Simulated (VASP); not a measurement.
Method: PBE GGA, VASP's PBE PAW potentials (set 64) (plane waves; VASP 6.6.1).

Input for VASP

KPOINTS:
```
Automatic mesh
0
Gamma
1 1 1
0 0 0
```

### POSCAR
```
LiZn35O36
1
    4.9323206973    -8.5430314063     0.0000000000
    4.9323206973     8.5430314063     0.0000000000
    0.0000000000     0.0000000000    10.5847754337
Zn O Li
35 36 1
Direct
  0.2222220000   0.1111110000   0.2500000000
  0.1111110000   0.2222220000   0.0000000000
  0.2222220000   0.1111110000   0.7500000000
  0.1111110000   0.2222220000   0.5000000000
  0.2222220000   0.4444440000   0.2500000000
  0.1111110000   0.5555560000   0.0000000000
  0.2222220000   0.4444440000   0.7500000000
  0.1111110000   0.5555560000   0.5000000000
  0.2222220000   0.7777780000   0.2500000000
  0.1111110000   0.8888890000   0.0000000000
  0.2222220000   0.7777780000   0.7500000000
  0.1111110000   0.8888890000   0.5000000000
  0.5555560000   0.1111110000   0.2500000000
  0.4444440000   0.2222220000   0.0000000000
  0.5555560000   0.1111110000   0.7500000000
  0.4444440000   0.2222220000   0.5000000000
  0.5555560000   0.4444440000   0.2500000000
  0.4444440000   0.5555560000   0.0000000000
  0.5555560000   0.4444440000   0.7500000000
  0.5555560000   0.7777780000   0.2500000000
  0.4444440000   0.8888890000   0.0000000000
  0.5555560000   0.7777780000   0.7500000000
  0.4444440000   0.8888890000   0.5000000000
  0.8888890000   0.1111110000   0.2500000000
  0.7777780000   0.2222220000   0.0000000000
  0.8888890000   0.1111110000   0.7500000000
  0.7777780000   0.2222220000   0.5000000000
  0.8888890000   0.4444440000   0.2500000000
  0.7777780000   0.5555560000   0.0000000000
  0.8888890000   0.4444440000   0.7500000000
  0.7777780000   0.5555560000   0.5000000000
  0.8888890000   0.7777780000   0.2500000000
  0.7777780000   0.8888890000   0.0000000000
  0.8888890000   0.7777780000   0.7500000000
  0.7777780000   0.8888890000   0.5000000000
  0.2222220000   0.1111110000   0.4410000000
  0.1111110000   0.2222220000   0.1910000000
  0.2222220000   0.1111110000   0.9410000000
  0.1111110000   0.2222220000   0.6910000000
  0.2230370000   0.4445880000   0.4365480000
  0.1111110000   0.5555560000   0.1910000000
  0.2222220000   0.4444440000   0.9410000000
  0.1111110000   0.5555560000   0.6910000000
  0.2222220000   0.7777780000   0.4410000000
  0.1111110000   0.8888890000   0.1910000000
  0.2222220000   0.7777780000   0.9410000000
  0.1111110000   0.8888890000   0.6910000000
  0.5555560000   0.1111110000   0.4410000000
  0.4444440000   0.2222220000   0.1910000000
  0.5555560000   0.1111110000   0.9410000000
  0.4444440000   0.2222220000   0.6910000000
  0.5520270000   0.4441260000   0.4382520000
  0.4444440000   0.5555560000   0.1910000000
  0.5555560000   0.4444440000   0.9410000000
  0.4470010000   0.5578400000   0.6929260000
  0.5553270000   0.7725700000   0.4416310000
  0.4444440000   0.8888890000   0.1910000000
  0.5555560000   0.7777780000   0.9410000000
  0.4444440000   0.8888890000   0.6910000000
  0.8888890000   0.1111110000   0.4410000000
  0.7777780000   0.2222220000   0.1910000000
  0.8888890000   0.1111110000   0.9410000000
  0.7777780000   0.2222220000   0.6910000000
  0.8888890000   0.4444440000   0.4410000000
  0.7777780000   0.5555560000   0.1910000000
  0.8888890000   0.4444440000   0.9410000000
  0.7777780000   0.5555560000   0.6910000000
  0.8888890000   0.7777780000   0.4410000000
  0.7777780000   0.8888890000   0.1910000000
  0.8888890000   0.7777780000   0.9410000000
  0.7777780000   0.8888890000   0.6910000000
  0.4398020000   0.5552580000   0.4992950000
```

### INCAR
```
SYSTEM = LiZn35O36
PREC = Normal; ENCUT = 400; LREAL = Auto
LASPH = T; ISYM = 0; NELECT = 638.0
EDIFF = 1E-5; NELM = 100; NELMIN = 4
ALGO = Fast; LMAXMIX = 4
ISMEAR = 0; SIGMA = 0.05
GGA = PE
IBRION = 2; NSW = 60; ISIF = 2
EDIFFG = -0.03
LWAVE = T; LCHARG = F
```

POTCAR, in this order: Zn O Li (PBE.64 set). Program: vasp_gam.

The resulting files:

OUTCAR:
```
 ion  position               nearest neighbor table
   1  0.222  0.111  0.250-  49 2.00  45 2.00  37 2.00  36 2.02
   2  0.111  0.222  0.000-  42 2.00  62 2.00  38 2.00  37 2.02
   3  0.222  0.111  0.750-  51 2.00  47 2.00  39 2.00  38 2.02
   4  0.111  0.222  0.500-  60 2.00  36 2.00  40 2.01  39 2.02
   5  0.222  0.444  0.250-  40 1.97  37 2.00  53 2.00  41 2.00
   6  0.111  0.556  0.000-  46 2.00  66 2.00  42 2.00  41 2.02
   7  0.222  0.444  0.750-  39 2.00  43 2.00  55 2.01  42 2.02
   8  0.111  0.556  0.500-  44 2.00  64 2.00  40 2.02  43 2.02
   9  0.222  0.778  0.250-  41 2.00  57 2.00  45 2.00  44 2.02
  10  0.111  0.889  0.000-  38 2.00  70 2.00  46 2.00  45 2.02
  11  0.222  0.778  0.750-  43 2.00  59 2.00  47 2.00  46 2.02
  12  0.111  0.889  0.500-  36 2.00  68 2.00  44 2.00  47 2.02
  13  0.556  0.111  0.250-  61 2.00  57 2.00  49 2.00  48 2.02
  14  0.444  0.222  0.000-  38 2.00  54 2.00  50 2.00  49 2.02
  15  0.556  0.111  0.750-  63 2.00  59 2.00  51 2.00  50 2.02
  16  0.444  0.222  0.500-  36 2.00  48 2.00  52 2.01  51 2.02
  17  0.556  0.444  0.250-  52 1.99  49 2.00  65 2.00  53 2.00
  18  0.444  0.556  0.000-  42 2.00  58 2.00  54 2.00  53 2.02
  19  0.556  0.444  0.750-  55 1.99  51 2.00  67 2.00  54 2.02
  20  0.556  0.778  0.250-  69 2.00  53 2.00  57 2.00  56 2.03
  21  0.444  0.889  0.000-  46 2.00  50 2.00  58 2.00  57 2.02
  22  0.556  0.778  0.750-  55 1.97  71 2.00  59 2.00  58 2.02
  23  0.444  0.889  0.500-  44 2.00  48 2.00  59 2.02  56 2.04
  24  0.889  0.111  0.250-  37 2.00  69 2.00  61 2.00  60 2.02
...
```

OSZICAR:
```
...
DAV:   1     0.106669856477E+05    0.10667E+05   -0.24641E+05   764   0.231E+03
DAV:   2     0.239569301225E+04   -0.82713E+04   -0.79059E+04   764   0.669E+02
DAV:   3    -0.328293951511E+02   -0.24285E+04   -0.22568E+04   794   0.284E+02
DAV:   4    -0.368733564025E+03   -0.33590E+03   -0.32964E+03   848   0.115E+02
DAV:   5    -0.380764929699E+03   -0.12031E+02   -0.11950E+02   856   0.217E+01    0.604E+01
RMM:   6    -0.318996658833E+03    0.61768E+02   -0.22531E+02   764   0.223E+01    0.445E+01
RMM:   7    -0.319985156406E+03   -0.98850E+00   -0.32943E+01   764   0.123E+01    0.179E+01
RMM:   8    -0.319425805610E+03    0.55935E+00   -0.56107E+00   764   0.454E+00    0.121E+01
RMM:   9    -0.319403532854E+03    0.22273E-01   -0.22340E+00   764   0.369E+00    0.164E+00
RMM:  10    -0.319383985579E+03    0.19547E-01   -0.79600E-01   783   0.119E+00    0.790E-01
RMM:  11    -0.319393979799E+03   -0.99942E-02   -0.14098E-01   780   0.683E-01    0.324E-01
RMM:  12    -0.319400490189E+03   -0.65104E-02   -0.32307E-02   802   0.273E-01    0.233E-01
RMM:  13    -0.319399855546E+03    0.63464E-03   -0.11958E-02   778   0.144E-01    0.863E-02
RMM:  14    -0.319400090608E+03   -0.23506E-03   -0.24274E-03   815   0.698E-02    0.595E-02
RMM:  15    -0.319400117667E+03   -0.27059E-04   -0.58660E-04   773   0.355E-02    0.260E-02
RMM:  16    -0.319400126481E+03   -0.88132E-05   -0.97426E-05   631   0.149E-02
   1 F= -.31940013E+03 E0= -.31940013E+03  d E =-.319400E+03
       N       E                     dE             d eps       ncg     rms          rms(c)
DAV:   1    -0.319491098710E+03   -0.90981E-01   -0.12509E+02   856   0.205E+01    0.196E+00
RMM:   2    -0.319671981376E+03   -0.18088E+00   -0.22147E+00   764   0.316E+00    0.142E+00
RMM:   3    -0.319673048697E+03   -0.10673E-02   -0.26463E-01   764   0.110E+00    0.769E-01
RMM:   4    -0.319665003006E+03    0.80457E-02   -0.48641E-02   798   0.479E-01    0.475E-01
RMM:   5    -0.319661717316E+03    0.32857E-02   -0.14820E-02   764   0.260E-01    0.176E-01
RMM:   6    -0.319661473291E+03    0.24402E-03   -0.65084E-03   764   0.117E-01    0.904E-02
RMM:   7    -0.319661455894E+03    0.17397E-04   -0.88556E-04   768   0.564E-02    0.398E-02
RMM:   8    -0.319661475523E+03   -0.19628E-04   -0.43030E-04   785   0.287E-02    0.208E-02
RMM:   9    -0.319661476200E+03   -0.67780E-06   -0.88260E-05   584   0.142E-02
   2 F= -.31966148E+03 E0= -.31966148E+03  d E =-.261350E+00
       N       E                     dE             d eps       ncg     rms          rms(c)
DAV:   1    -0.319661570190E+03   -0.94667E-04   -0.11596E-01   824   0.632E-01    0.616E-02
RMM:   2    -0.319661735703E+03   -0.16551E-03   -0.20330E-03   764   0.957E-02    0.457E-02
RMM:   3    -0.319661736195E+03   -0.49193E-06   -0.23938E-04   751   0.326E-02    0.237E-02
RMM:   4    -0.319661729039E+03    0.71560E-05   -0.40051E-05   545   0.129E-02
   3 F= -.31966173E+03 E0= -.31966173E+03  d E =-.261603E+00
       N       E                     dE             d eps       ncg     rms          rms(c)
DAV:   1    -0.319662766194E+03   -0.10300E-02   -0.62234E+00   792   0.480E+00    0.513E-01
RMM:   2    -0.319677650232E+03   -0.14884E-01   -0.16130E-01   764   0.841E-01    0.367E-01
RMM:   3    -0.319678618735E+03   -0.96850E-03   -0.20369E-02   764   0.311E-01    0.183E-01
RMM:   4    -0.319678504578E+03    0.11416E-03   -0.22812E-03   776   0.111E-01    0.133E-01
RMM:   5    -0.319678404697E+03    0.99882E-04   -0.67433E-04   764   0.584E-02    0.543E-02
RMM:   6    -0.319678419362E+03   -0.14665E-04   -0.18638E-04   744   0.253E-02    0.310E-02
RMM:   7    -0.319678413682E+03    0.56795E-05   -0.52290E-05   557   0.136E-02
   4 F= -.31967841E+03 E0= -.31967841E+03  d E =-.166846E-01
       N       E                     dE             d eps       ncg     rms          rms(c)
DAV:   1    -0.319676196168E+03    0.22232E-02   -0.20677E+00   808   0.276E+00    0.291E-01
RMM:   2    -0.319681183314E+03   -0.49871E-02   -0.53866E-02   764   0.486E-01    0.213E-01
RMM:   3    -0.319681506417E+03   -0.32310E-03   -0.68352E-03   764   0.180E-01    0.108E-01
RMM:   4    -0.319681464149E+03    0.42268E-04   -0.77003E-04   777   0.636E-02    0.805E-02
RMM:   5    -0.319681427776E+03    0.36373E-04   -0.23970E-04   761   0.340E-02    0.324E-02
RMM:   6    -0.319681433115E+03   -0.53389E-05   -0.65454E-05   646   0.150E-02
   5 F= -.31968143E+03 E0= -.31968143E+03  d E =-.197041E-01
       N       E                     dE             d eps       ncg     rms          rms(c)
DAV:   1    -0.319681283049E+03    0.14473E-03   -0.66266E-02   864   0.497E-01    0.561E-02
RMM:   2    -0.319681455705E+03   -0.17266E-03   -0.18554E-03   764   0.896E-02    0.418E-02
RMM:   3    -0.319681466712E+03   -0.11007E-04   -0.23407E-04   730   0.333E-02    0.215E-02
RMM:   4    -0.319681465452E+03    0.12609E-05   -0.28806E-05   498   0.123E-02
   6 F= -.31968147E+03 E0= -.31968147E+03  d E =-.197364E-01
       N       E                     dE             d eps       ncg     rms          rms(c)
DAV:   1    -0.319682531611E+03   -0.10649E-02   -0.22468E+00   792   0.277E+00    0.255E-01
RMM:   2    -0.319686350352E+03   -0.38187E-02   -0.42814E-02   764   0.404E-01    0.146E-01
RMM:   3    -0.319686607118E+03   -0.25677E-03   -0.55212E-03   764   0.149E-01    0.772E-02
RMM:   4    -0.319686574402E+03    0.32716E-04   -0.57857E-04   768   0.528E-02    0.538E-02
RMM:   5    -0.319686550399E+03    0.24003E-04   -0.18058E-04   732   0.282E-02    0.175E-02
RMM:   6    -0.319686554114E+03   -0.37154E-05   -0.49201E-05   565   0.130E-02
   7 F= -.31968655E+03 E0= -.31968655E+03  d E =-.508866E-02
       N       E                     dE             d eps       ncg     rms          rms(c)
DAV:   1    -0.319674543707E+03    0.12007E-01   -0.72200E+00   776   0.498E+00    0.459E-01
RMM:   2    -0.319687018776E+03   -0.12475E-01   -0.13990E-01   764   0.728E-01    0.265E-01
RMM:   3    -0.319687863736E+03   -0.84496E-03   -0.17973E-02   764   0.269E-01    0.141E-01
RMM:   4    -0.319687755021E+03    0.10872E-03   -0.19213E-03   771   0.959E-02    0.995E-02
RMM:   5    -0.319687672319E+03    0.82702E-04   -0.58328E-04   764   0.504E-02    0.327E-02
RMM:   6    -0.319687684551E+03   -0.12231E-04   -0.16863E-04   731   0.236E-02    0.218E-02
RMM:   7    -0.319687681656E+03    0.28941E-05   -0.44394E-05   527   0.123E-02
   8 F= -.31968768E+03 E0= -.31968768E+03  d E =-.621620E-02
       N       E                     dE             d eps       ncg     rms          rms(c)
DAV:   1    -0.319686550050E+03    0.11345E-02   -0.10567E+00   792   0.190E+00    0.177E-01
RMM:   2    -0.319688352368E+03   -0.18023E-02   -0.20181E-02   764   0.277E-01    0.979E-02
RMM:   3    -0.319688473981E+03   -0.12161E-03   -0.25742E-03   764   0.102E-01    0.513E-02
RMM:   4    -0.319688459768E+03    0.14212E-04   -0.26956E-04   754   0.361E-02    0.347E-02
RMM:   5    -0.319688449242E+03    0.10527E-04   -0.81628E-05   646   0.190E-02    0.115E-02
RMM:   6    -0.319688450843E+03   -0.16010E-05   -0.21122E-05   483   0.882E-03
   9 F= -.31968845E+03 E0= -.31968845E+03  d E =-.698539E-02
       N       E                     dE             d eps       ncg     rms          rms(c)
DAV:   1    -0.319687474725E+03    0.97452E-03   -0.21313E+00   792   0.272E+00    0.241E-01
RMM:   2    -0.319690918697E+03   -0.34440E-02   -0.39151E-02   764   0.395E-01    0.148E-01
RMM:   3    -0.319691128170E+03   -0.20947E-03   -0.49524E-03   764   0.145E-01    0.780E-02
RMM:   4    -0.319691086890E+03    0.41280E-04   -0.56181E-04   769   0.515E-02    0.538E-02
RMM:   5    -0.319691057153E+03    0.29737E-04   -0.18965E-04   751   0.289E-02    0.171E-02
RMM:   6    -0.319691060158E+03   -0.30051E-05   -0.52032E-05   581   0.135E-02
  10 F= -.31969106E+03 E0= -.31969106E+03  d E =-.260932E-02
```

File OUTCAR:
```
------------------------ aborting loop because EDIFF is reached ----------------------------------------
  FORCE on cell =-STRESS in cart. coord.  units (eV):
  Direction    XX          YY          ZZ          XY          YZ          ZX
  --------------------------------------------------------------------------------------
  Total      -16.8063402    -16.2906097    -20.2540835      0.0051829     -0.0039919      0.0116335
  in kB      -30.1862233    -29.2599087    -36.3787880      0.0093091     -0.0071699      0.0208951
  external PRESSURE =     -31.9416400 kB  Pullay stress =       0.0000000 kB
  volume of cell :      892.02
      direct lattice vectors                 reciprocal lattice vectors
     4.932320697 -8.543031406  0.000000000     0.101372159 -0.058527234  0.000000000
     4.932320697  8.543031406  0.000000000     0.101372159  0.058527234  0.000000000
     0.000000000  0.000000000 10.584775434     0.000000000  0.000000000  0.094475316
  FREE ENERGIE OF THE ION-ELECTRON SYSTEM (eV)
  ---------------------------------------------------
  free  energy   TOTEN  =      -319.6910601581 eV

  energy  without entropy=     -319.6910601581  energy(sigma->0) =     -319.69106016

 reached required accuracy - stopping structural energy minimisation
```
(Selected blocks of OUTCAR.)

CONTCAR:
```
LiZn35O36
   1.00000000000000
     4.9323206972999998   -8.5430314063000008    0.0000000000000000
     4.9323206972999998    8.5430314063000008    0.0000000000000000
     0.0000000000000000    0.0000000000000000   10.5847754337000008
  Zn              O               Li
    35    36     1
Direct
     0.2225174376423802    0.1117280937666338    0.2514046173694116
     0.1114090362531926    0.2228225547595324    0.0007595887084294
     0.2226918943155286    0.1120541520707035    0.7497321597748744
     0.1138520405948436    0.2267423602967645    0.4995458308233429
     0.2241386650099775    0.4453832948993932    0.2548353251525438
     0.1113917265387242    0.5552478114017073    0.0007378717346336
     0.2265338507095092    0.4466218570438154    0.7480381785155562
     0.1136165943961515    0.5536907625872112    0.4995415374772461
     0.2226160582647050    0.7774755539709519    0.2514183302741431
     0.1111139276720570    0.8888775352869395    0.0009487080620340
     0.2228002431958369    0.7773624239235644    0.7497370998637950
     0.1111041515191501    0.8886796744890636    0.5008922527843089
     0.5550008920158027    0.1107629189010224    0.2519805891557284
     0.4448142159115184    0.2229073831866049    0.0008408052856733
     0.5550742149587569    0.1109158065381248    0.7499346976320016
     0.4460738487368916    0.2267499478028948    0.4996404697701105
     0.5543495662003853    0.4454255354408793    0.2551839597129286
     0.4446110095990200    0.5557344555781071    0.9992878461499392
     0.5534231622874222    0.4467556995726710    0.7478522163125841
     0.5545346088583925    0.7755102532184265    0.2554621176848380
     0.4447998091699579    0.8885495945378968    0.0011127599065103
     0.5535401412565911    0.7735468921853283    0.7479780222172099
     0.4462556272148608    0.8857215506134385    0.4997911637452974
     0.8891056919171397    0.1107889060897673    0.2519858099361530
     0.7777733333948507    0.2222434936797397    0.0009375506183821
     0.8893600492718898    0.1111095147669719    0.7499457193957958
     0.7777445430429988    0.2221906254257621    0.4997210475382760
     0.8891099407410119    0.4450171322826472    0.2519818740272846
     0.7771066438784366    0.5552219977193263    0.0009333050731565
     0.8891944280484175    0.4449969630382602    0.7498054896121015
     0.7721717067351667    0.5536495712355197    0.4995642381778093
     0.8882584869101138    0.7774545460904718    0.2514313796742054
     0.7771360883175435    0.8885733827041672    0.0010709175062378
     0.8879821359445756    0.7772402023903604    0.7497791167022059
     0.7728335934791764    0.8854540467634665    0.4998250952162482
     0.2218474502091503    0.1104467370246528    0.4405477941967731
     0.1110294747291204    0.2220600212911221    0.1897639606620120
     0.2221230169827851    0.1108752197962570    0.9398909737574831
     0.1109243871101527    0.2221448809998132    0.6903722402093558
     0.2216651325840707    0.4442680595090819    0.4401377951717370
     0.1110456651613404    0.5556852881443172    0.1897876529878152
     0.2215241144055528    0.4440771397594407    0.9396331148211555
     0.1108062798501439    0.5554623604603933    0.6903607499900110
     0.2220789496075544    0.7779219131952914    0.4405396643528974
     0.1111046227463965    0.8888353860605724    0.1903883629819262
     0.2222213432850735    0.7779277064368590    0.9399309135180356
     0.1111687642691608    0.8888932645612779    0.6908183630147314
     0.5547546190194179    0.1105657035692322    0.4408902151427465
     0.4444083390194097    0.2221867709200327    0.1898981652490043
     0.5556065060411070    0.1110759402304428    0.9400976438540350
     0.4445438969877527    0.2220648841045010    0.6904226028932378
     0.5545818809326480    0.4442876665542800    0.4404893591704650
     0.4444522684424409    0.5556313636038770    0.1880607973315745
     0.5559382148763676    0.4441017448260723    0.9395077235325878
     0.4443929349521988    0.5556555203815835    0.6908698864026063
     0.5553976489901800    0.7772627234993199    0.4407296772364625
     0.4445007440660755    0.8887176257276868    0.1901037849621286
     0.5560197003157055    0.7786294774075203    0.9395809593475583
     0.4445722650513044    0.8892566978097975    0.6904191217955523
     0.8889275583866387    0.1104171867140354    0.4408935551038990
     0.7777723966795250    0.2222535509067300    0.1903084590961800
     0.8888346473479450    0.1111054465758074    0.9400781380867456
     0.7778415942144250    0.2223238051002004    0.6901953996644525
     0.8887730324078905    0.4451850875264775    0.4409026600010570
     0.7776512516018858    0.5555628410424344    0.1899446475973532
     0.8888299144993138    0.4443755487436316    0.9399495277014156
     0.7779894145436965    0.5554223966358369    0.6902982753291999
     0.8893069776051843    0.7778025706854318    0.4405453965208311
     0.7776274948067479    0.8887454179856215    0.1900621417090156
     0.8890883902130559    0.7778852539779409    0.9399925378370789
     0.7781722046635617    0.8893539365294991    0.6905239937289914
     0.4434095393920411    0.5549303674447977    0.5000780534509705
```

At this cut-off the stress carries a Pulay error, which pulls relaxed volumes low. The cell is charged, with a uniform compensating background. The supercell is sampled at Γ alone, which is coarse: total energies, pressure and levels can be off, energies of defects by several tenths of an eV.

The cell is a supercell with a defect, built from ZnO (wurtzite): Li_Zn, charge -1. The run is not spin-polarised, so no state with unpaired spins was tried.
